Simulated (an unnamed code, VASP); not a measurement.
## Ag (Ag strained to the junction's net): VASP beside the unnamed code

Aim: how closely do two programs agree when they are given the same cell, functional and k mesh? The structure shown is the end of the unnamed-code relaxation below.

Method: plane waves, with VASP 6.6.1 beside it; PBE, in the unnamed code.

### 1. The starting structure

The structure is trigonal, space group R-3m (No. 166). Conventional cell: a = 2.942 Å, b = 2.942 Å, c = 7.162 Å, α = 90.00°, β = 90.00°, γ = 120.00°. Nearest to Ag lie 12 Ag at 2.93 to 2.94 Å.

### 2. The unnamed code: relaxation, PBE

The unnamed code runs on its default PAW (the set named soft_2) files.

This run makes the geometry at which the two programs are then compared.

Input file input.yaml:

```yaml
crystal:
  lattice:
    - [2.942, 0.0, 0.0]
    - [-1.471, 2.5478467379, 0.0]
    - [0.0, 0.0, 7.1751392711]
  atoms:
    - { symbol: Ag, position: [0.0, 0.0, 0.0] }
    - { symbol: Ag, position: [0.3333333333, 0.6666666667, 0.3333333333] }
    - { symbol: Ag, position: [0.6666666667, 0.3333333333, 0.6666666667] }
kpoints:
  mp_grid: { grid: [18, 18, 4] }
scf:
  occupations: { method: fermi_dirac, width: 0.1 }
  max_iter: 150
hamiltonian:
  xc: pbe
relax:
  f_tol: 0.01
  max_steps: 40
  cell: { fix: [a, b, angles] }
```

Launch:

```console
dft run input.yaml --threads 4 --pin off --max-ram 12288MiB --backend cpu --events-out ev --progress --plain --runs-dir out
```

Numbers of over 12 decimals in the logs are rounded to 6 here.

Output:

```text
Engine: dft, aarch64-unknown-linux-gnu
Pseudopotentials: kind: paw
Pseudopotential: Ag, paw, valence charge 19, recommended cutoff 420 eV (normal), Ag.paw
Functional definition: PBE
  parameter kappa = 0.804
  parameter beta = 0.066725
  exchange = pbe_x(kappa = kappa, mu = beta*pi^2/3)
  correlation = pbe_c(beta = beta)
Crystal: 3 atoms, lattice volume = 53.783 Å³
Basis set: ecut = 420 eV, 1031 PW (Γ), exchange–correlation on 40×40×96 points (8 copies of the dense FFT grid, shifted against one another)
Bands: 35, of which v1, the nominal top of the filled ones, is band 29 counted from 1 (28 counted from 0)
Symmetry: 36 space group operations
Space group: R-3m (ITA 166), of the structure as read, at distance tolerance 3.8e-5 Å
k-points: 138 of 1296
Non-local potential: Ag, projectors of the file, l = 0: 3, l = 1: 2, l = 2: 2, l = 3: 1
PAW form: soft (Blöchl's): semilocal exchange-correlation on the pseudo side does not see the compensation charge
PAW one-centre angular grid: Ag, 590 points (default); XC on 64 Gauss nodes
Initial density: superposition of atomic densities (neutral atoms: chi_scale 0, normalization atom), corrected by the library's trained network
Initial wavefunctions: pseudopotential atomic-orbital guess
Functional: x = pbe(κ = 0.804, μ = 0.219515), c = pbe(β = 0.066725)
SCF iter   1: F=—  HF=-22771.672277 eV  |F-HF|=—  |Δ(HF+E_count)|=         —  Δρ=7.83e-4  dr2=6.07e-5  ethr=1.77e-3  ⟨swp⟩=5.4  Hψ=16250  notcnv=0  defer=41
preconditioner: auto → Kerker (q_TF=auto, 2.755 Å⁻¹)  [metal: Δε(μ)=0.039 eV  Ē_g=11.344 eV  σ=0.100 eV  W_gap=0.10  n_scr=24 (ndim 8)  ℏωp=29.1 eV  f_vac=0.000  D(μ)=0.87/eV (n_scr^D=2)]
SCF iter   2: F=—  HF=-22771.673322 eV  |F-HF|=—  |Δ(HF+E_count)|=   1.05e-3  Δρ=4.28e-4  dr2=1.44e-5  ethr=1.07e-7  ⟨swp⟩=3.0  Hψ=12096  notcnv=0  defer=49
SCF iter   3: F=—  HF=-22771.673430 eV  |F-HF|=—  |Δ(HF+E_count)|=   1.08e-4  Δρ=8.96e-5  dr2=8.72e-7  ethr=2.53e-8  ⟨swp⟩=2.0  Hψ=6984  notcnv=0  defer=49
iter 4 did not close the SCF: its close was put off for the readings that it lacked (scf_convergence_deferred on its scf_iter line)
SCF iter   4: F=-22771.673435 eV  HF=-22771.673435 eV  |F-HF|=4.91e-8  |Δ(HF+E_count)|=   4.97e-6  Δρ=1.16e-5  dr2=1.95e-8  ethr=1.53e-9  ⟨swp⟩=2.0  Hψ=6993  notcnv=0  defer=49
iter 5 did not close the SCF: its close was put off for the readings that it lacked (scf_convergence_deferred on its scf_iter line)
SCF iter   5: F=-22771.673435 eV  HF=-22771.673435 eV  |F-HF|=4.73e-11  |Δ(HF+E_count)|=   5.36e-8  Δρ=1.67e-6  dr2=1.24e-9  ethr=3.41e-11  ⟨swp⟩=2.0  Hψ=6994  notcnv=0  defer=49
SCF iter   6: F=-22771.673435 eV  HF=-22771.673435 eV  |F-HF|=2.18e-11  |Δ(HF+E_count)|=  4.55e-10  Δρ=4.50e-7  dr2=9.29e-11  ethr=2.18e-12  ⟨swp⟩=1.2  Hψ=12222  notcnv=0
SCF 1 converged in 6 iterations: F = -22771.673435 eV  dr2 = 9.29e-11
  greatest PAW one-centre occupation: 1.000 electrons in one spin orbital (limit 2), on the Ag atom at site 2 (counted from 0), in its partial waves of l = 0
relax step   1: F+E_penalty+E_count = -22771.67343503 eV  Δ(F+E_penalty+E_count) = +0.000e0 eV  max|allowed force component| = 2.482e-28 eV/Å  Δτ_max = 0.0000 Å  P = -0.404 GPa  Ω = 53.783 Å³  fix = [a, b, alpha, beta, gamma]  reactions: a -0.468, b -0.468 GPa  (6 SCF iters, dr2 threshold 1.00e-7 eV, accepted)
[...]
relax step   2: F+E_penalty+E_count = -22771.67356577 eV  Δ(F+E_penalty+E_count) = -1.307e-4 eV  max|allowed force component| = 1.135e-27 eV/Å  Δτ_max = 0.0000 Å  P = -0.178 GPa  Ω = 53.649 Å³  energy of the carried Pulay correction = +5.401e-5 eV  fix = [a, b, alpha, beta, gamma]  reactions: a -0.315, b -0.315 GPa  (4 SCF iters, dr2 threshold 1.91e-7 eV, accepted)
[...]
relax step   3: F+E_penalty+E_count = -22771.67356204 eV  Δ(F+E_penalty+E_count) = +3.726e-6 eV  max|allowed force component| = 1.232e-27 eV/Å  Δτ_max = 0.0000 Å  P = -0.237 GPa  Ω = 53.683 Å³  energy of the carried Pulay correction = +4.016e-5 eV  fix = [a, b, alpha, beta, gamma]  reactions: a -0.355, b -0.355 GPa  (4 SCF iters, dr2 threshold 2.26e-8 eV, accepted)
[...]
relax step   4: F+E_penalty+E_count = -22771.67352335 eV  Δ(F+E_penalty+E_count) = +3.869e-5 eV  max|allowed force component| = 6.171e-29 eV/Å  Δτ_max = 0.0000 Å  P = -0.236 GPa  Ω = 53.683 Å³  fix = [a, b, alpha, beta, gamma]  reactions: a -0.354, b -0.354 GPa  stress off target by 1.24e-4 GPa on what of the cell is left free  SCF on the basis re-selected at this cell (its energy is not comparable with the rows above)  (4 SCF iters)
basis re-selected at this cell: Δ(F+E_penalty+E_count) = +3.869e-5 eV, ΔP = +0.001 GPa vs the last step (what re-selecting the basis moved, of the pressure what is left beyond the Pulay correction that the steps carried, after the strain that the cell walked since its last selection, with what the two solves' SCF thresholds leave and, on support functions, any second-order correction that the steps lacked; it is no m [...]
SCF converged after 4 iterations
Free energy (F): -22771.673523 eV
Harris-Foulkes:  -22771.673523 eV  (|F-HF|=3.64e-12)
Internal energy: -22771.645382 eV  (E = F + TS)
E sigma→0 (E₀):  -22771.659453 eV
Entropy (-TS):   -0.028141 eV (-9.380 meV/atom)
Fermi energy:    16.301315 eV
--- Per-component energies (eV) ---
  E_band       = -755.388810
  E_kinetic    = 1580.835081
  E_local      = -6806.659326  (includes V_loc(G=0)·N_el)
  E_nonlocal   = 240.159471
  E_hartree    = 3084.443614
  E_xc         = -554.102451
  E_vxc        = -703.998061  (∫ρ·V_xc dr)
  E_paw        = -11706.075452  (= ΣΔE_a)
  E_vpaw       = -1234.613851  (= ΣTr[D̂ρ^β])
  E_aug_tail   = 0.000982  (compensation charges beyond the density's cutoff)
  E_ewald      = -8610.247301
  E_smearing   = -0.028141  (= −TS)
  E_closure    = 0.000000  (closes the sum)
  Σ components = -22771.673523   (vs F -22771.673523, Δ=0.00e0)
--- Forces (eV/Å), atoms counted from 1 ---
  atom   1  Ag     0.00000000     0.00000000    -0.00000000
  atom   2  Ag    -0.00000000    -0.00000000     0.00000000
  atom   3  Ag     0.00000000     0.00000000     0.00000000
  max |Σ_I F_I| component: 1.51e-28 eV/Å
--- Stress (GPa, compression-positive) ---
       -0.354219      -0.000000       0.000000
       -0.000000      -0.354219       0.000000
       -0.000000       0.000000      -0.000124
  P = ⅓ Tr σ = -0.2362 GPa (-2.362 kbar)
--- Relaxed structure (3 steps of the walk, 3 accepted, 1 SCFs on fresh bases) ---
  F+E_penalty+E_count = -22771.67352335 eV   max|allowed force component| = 6.171e-29 eV/Å   (the final SCF, on the basis selected at the relaxed cell)
  cell:  # Å, volume = 53.6830 Å³
    - [2.942000, 0, 0]
    - [-1.471000, 2.547847, 0]
    - [0, 0, 7.161783]
  atoms:
    - { symbol: Ag, position: [0, 0, 0] }
    - { symbol: Ag, position: [0.333333, 0.666667, 0.333333] }
    - { symbol: Ag, position: [0.666667, 0.333333, 0.666667] }
```

It took 8.4 s on 4 threads of Arm Neoverse V1, shared host; peak memory 0.48 GiB.

The column dr2 measures how far the density is from self-consistency, as an energy; F and HF (Harris–Foulkes) agree once it is small.

### 3. VASP: single point, PBE

The same cell, functional, mesh and smearing now go to VASP, with its own data sets.

Lines of VASP's logs that name or quote its potential files are left out.

Input file INCAR:

```
SYSTEM = Ag
PREC     = Accurate       ! precision mode
ENCUT    = 520            ! plane-wave cutoff, eV
EDIFF    = 1E-6           ! SCF threshold, eV
ISMEAR   = -1             ! smearing method
SIGMA    = 0.1            ! smearing width, eV
LREAL    = .False.        ! projectors in reciprocal space
LASPH    = .True.         ! aspherical terms in the spheres
NELM     = 80             ! most SCF steps
ALGO     = Normal         ! electronic algorithm
ISIF     = 2              ! what is computed and relaxed
LWAVE    = .False.        ! write WAVECAR
LCHARG   = .False.        ! write CHGCAR
GGA      = PE             ! functional
NBANDS   = 24             ! bands
```

Input file POSCAR:

```
Ag
1.0
    2.9420000000      0.0000000000      0.0000000000
   -1.4710000000      2.5478467379      0.0000000000
    0.0000000000      0.0000000000      7.1617829139
Ag
3
Direct
    0.0000000000      0.0000000000      0.0000000000
    0.3333333333      0.6666666667      0.3333333333
    0.6666666667      0.3333333333      0.6666666667
```

Input file KPOINTS:

```
Automatic mesh
0
Gamma
  18 18 4
  0 0 0
```

PAW data sets: Ag (PBE family, release 64).

Launch:

```console
mpirun -np 1 vasp_std > vasp.out
```

Output:

```text
[banner, memory and clock lines left out]
POSCAR found type information on POSCAR Ag
 POSCAR found :  1 types and       3 ions
 LDA part: xc-table for (Slater+PW92), standard interpolation
 POSCAR, INCAR and KPOINTS ok, starting setup
 FFT: planning ... GRIDC
 FFT: planning ... GRID_SOFT
 FFT: planning ... GRID
 WAVECAR not read
 entering main loop
N       E                     dE             d eps       ncg     rms          rms(c)
DAV:   1     0.207738327478E+03    0.20774E+03   -0.16487E+04  6656   0.132E+03
DAV:   2    -0.544357271322E+01   -0.21318E+03   -0.19815E+03  6888   0.305E+02
DAV:   3    -0.887421759506E+01   -0.34306E+01   -0.34187E+01  7840   0.452E+01
DAV:   4    -0.888744375821E+01   -0.13226E-01   -0.13225E-01  7352   0.270E+00
DAV:   5    -0.888758067909E+01   -0.13692E-03   -0.13692E-03  7976   0.301E-01    0.798E+00
DAV:   6    -0.819217237894E+01    0.69541E+00   -0.19989E+00  6992   0.129E+01    0.529E+00
DAV:   7    -0.817331858374E+01    0.18854E-01   -0.23592E-02  7344   0.118E+00    0.303E+00
DAV:   8    -0.816606594657E+01    0.72526E-02   -0.18027E-03  7352   0.313E-01    0.129E-01
DAV:   9    -0.816608170394E+01   -0.15757E-04   -0.29534E-05  7960   0.371E-02    0.294E-02
DAV:  10    -0.816610440013E+01   -0.22696E-04   -0.13666E-05  7560   0.317E-02    0.444E-03
DAV:  11    -0.816610382071E+01    0.57942E-06   -0.13935E-07  4784   0.291E-03
   1 F= -.81661038E+01 E0= -.81520470E+01  d E =-.281136E-01
```

Parts of OUTCAR (step 3):

```text
 ion  position               nearest neighbor table
   1  0.000  0.000  0.000-   2 2.93   3 2.93   2 2.93   3 2.93   3 2.93   2 2.93
   2  0.333  0.667  0.333-   1 2.93   1 2.93   1 2.93   3 2.93   3 2.93   3 2.93
   3  0.667  0.333  0.667-   1 2.93   1 2.93   1 2.93   2 2.93   2 2.93   2 2.93

   3 primitive cells build up your supercell.

   3 primitive cells build up your supercell.

----------------------------------------------------------------------------------------

  volume of cell :      17.8943

  direct lattice vectors                    reciprocal lattice vectors
     1.471000000  0.849282246 -2.387260972     0.339904827  0.196244143 -0.139630035
     0.000000000 -1.698564492 -2.387260971    -0.000000000 -0.392488286 -0.139630035
    -1.471000000  0.849282246 -2.387260971    -0.339904827  0.196244143 -0.139630035

 Following reciprocal coordinates:
            Coordinates               Weight
  0.000000  0.000000  0.000000      1.000000
  0.055556  0.000000  0.000000      6.000000
  0.111111  0.000000  0.000000      6.000000
  0.166667  0.000000  0.000000      6.000000
  0.222222  0.000000  0.000000      6.000000
  0.277778  0.000000  0.000000      6.000000
  0.333333  0.000000  0.000000      6.000000
  0.388889  0.000000  0.000000      6.000000
  0.444444  0.000000  0.000000      6.000000
  0.500000  0.000000  0.000000      3.000000
  0.055556  0.055556  0.000000      6.000000
  0.111111  0.055556  0.000000     12.000000
  0.166667  0.055556  0.000000     12.000000
  0.222222  0.055556  0.000000     12.000000
[...]
8       3.4774      2.00000
      9       3.5170      2.00000
     10       3.6934      2.00000
     11       4.3410      2.00000
     12       4.5060      2.00000
     13       4.5396      2.00000
     14       4.6624      2.00000
     15       4.8455      2.00000
     16       5.5047      2.00000
     17       8.2025      0.02943
     18       8.8433      0.00005
     19      13.0105      0.00000
     20      16.1823      0.00000
     21      16.4878      0.00000
     22      17.6907      0.00000
     23      18.4367      0.00000
     24      18.4372      0.00000

 k-point    17 :       0.3889    0.0556    0.0000
  band No.  band energies     occupation
      1       1.7538      2.00000
      2       1.8565      2.00000
      3       2.0686      2.00000
      4       2.2153      2.00000
      5       2.8294      2.00000
      6       3.0440      2.00000
      7       3.4305      2.00000
      8       3.5950      2.00000
      9       3.6225      2.00000
     10       3.6695      2.00000
     11       4.6255      2.00000
     12       4.6882      2.00000
     13       4.7004      2.00000
     14       4.8007      2.00000
     15       4.9332      2.00000
     16       6.5256      1.99999
     17       8.9412      0.00002
     18       9.6021      0.00000
     19      11.5714      0.00000
     20      14.5084      0.00000
     21      15.1626      0.00000
     22      17.9303      0.00000
     23      18.0769      0.00000
     24      19.4105      0.00000

 k-point    18 :       0.4444    0.0556    0.0000
  band No.  band energies     occupation
      1       1.6799      2.00000
      2       1.8010      2.00000
      3       2.0780      2.00000
      4       2.1237      2.00000
      5       2.8652      2.00000
      6       2.9392      2.00000
      7       3.4778      2.00000
      8       3.5296      2.00000
      9       3.7231      2.00000
     10       3.7448      2.00000
     11       4.7475      2.00000
     12       4.7835      2.00000
     13       4.7864      2.00000
     14       4.8924      2.00000
     15       4.9919      2.00000
     16       7.7697      1.06219
     17       9.0803      0.00000
     18       9.5024      0.00000
     19      11.7209      0.00000
     20      12.9804      0.00000
     21      14.2859      0.00000
     22      17.6636      0.00000
     23      18.3401      0.00000
     24      20.4953      0.00000

 k-point    19 :       0.1111    0.1111    0.0000
  band No.  band energies     occupation
      1       1.2681      2.00000
      2       2.3152      2.00000
      3       2.3152      2.00000
      4       2.9230      2.00000
      5       2.9972      2.00000
      6       2.9972      2.00000
      7       3.1056      2.00000
      8       3.1056      2.00000
      9       3.3516      2.00000
     10       3.3888      2.00000
     11       3.7862      2.00000
     12       3.7862      2.00000
     13       3.8976      2.00000
     14       4.2535      2.00000
     15       4.4253      2.00000
     16       4.4253      2.00000
     17       6.4097      2.00000
     18       6.4097      2.00000
     19      16.2498      0.00000
     20      16.2498      0.00000
     21      19.8369      0.00000
     22      19.8369      0.00000
     23      22.5541      0.00000
     24      22.5849      0.00000

 [... further k-points ...]

------------------------ aborting loop because EDIFF is reached ----------------------------------------

  FORCE on cell =-STRESS in cart. coord.  units (eV):
  Direction    XX          YY          ZZ          XY          YZ          ZX
  --------------------------------------------------------------------------------------
  augment   276.40687   276.40688   276.28822     0.00000    -0.00000     0.00000
  -------------------------------------------------------------------------------------
  Total       -0.1560800     -0.1560800     -0.0385917      0.0000000      0.0000000      0.0000000
  in kB       -4.6582285     -4.6582285     -1.1517747      0.0000000      0.0000000      0.0000000
  external PRESSURE =      -3.4894105 kB  Pullay stress =       0.0000000 kB

 VOLUME and BASIS-vectors are now :
 -----------------------------------------------------------------------------
  energy-cutoff  :      520.00
  volume of cell :       53.68
      direct lattice vectors                 reciprocal lattice vectors
     2.942000000  0.000000000  0.000000000     0.339904827  0.196244143  0.000000000
    -1.471000000  2.547846738  0.000000000     0.000000000  0.392488286  0.000000000
     0.000000000  0.000000000  7.161782914     0.000000000  0.000000000  0.139630035

 POSITION                                       TOTAL-FORCE (eV/Angst)
 -----------------------------------------------------------------------------------
      0.00000      0.00000      0.00000         0.000000      0.000000     -0.000000
     -0.00000      1.69856      2.38726        -0.000000     -0.000000      0.000000
      1.47100      0.84928      4.77452         0.000000      0.000000     -0.000000
 -----------------------------------------------------------------------------------
    total drift:                               -0.000000      0.000000      0.000000

  FREE ENERGIE OF THE ION-ELECTRON SYSTEM (eV)
  ---------------------------------------------------
  free  energy   TOTEN  =        -8.1661038207 eV

  energy  without entropy=       -8.1379902245  energy(sigma->0) =       -8.15204702

[... 5 further parts left out ...]
```

The run ends at a pressure of -0.35 GPa.

### 4. Differences

Known differences besides the potentials themselves: the data sets hold 57 valence electrons in the unnamed code (on its default PAW (the set named soft_2) files) and 33 in VASP; the cutoff is 420 eV in the unnamed code and 520 eV in VASP; the unnamed code's pressure holds a Pulay correction, VASP's none. Total energies have different zeros and are not compared.

The two programs side by side:

```tsv
quantity	unnamed code	VASP	difference
pressure (GPa)	-0.24	-0.35	+0.11
```

### 5. Results

- difference in pressure (single point, PBE): 0.11 GPa

The difference in pressure is 0.11 GPa (single point, PBE), within the 1 GPa picked in this series as the mark of a large difference. The data sets hold unlike numbers of valence electrons (57 in the unnamed code and 33 in VASP), so part of the differences may come from the potentials. 1 further pair of this series is not shown here. How closely two codes agree says nothing of how well the functional describes the real material.

[Lines on the potential files, build, host, timing and source positions are cut from VASP's logs without a mark.]

[Logs are printed without paths, hosts, clocks, repeated set-up lines and the standing remarks that a program may print on its own settings, such as how far it seeks lower states.]

[Hosts, paths, dates, database ids (printed as entryN), source tags and the programs' standing remarks are cut or masked in the printed files.]

[VASP runs that did not converge can be left out without a line of their own.]
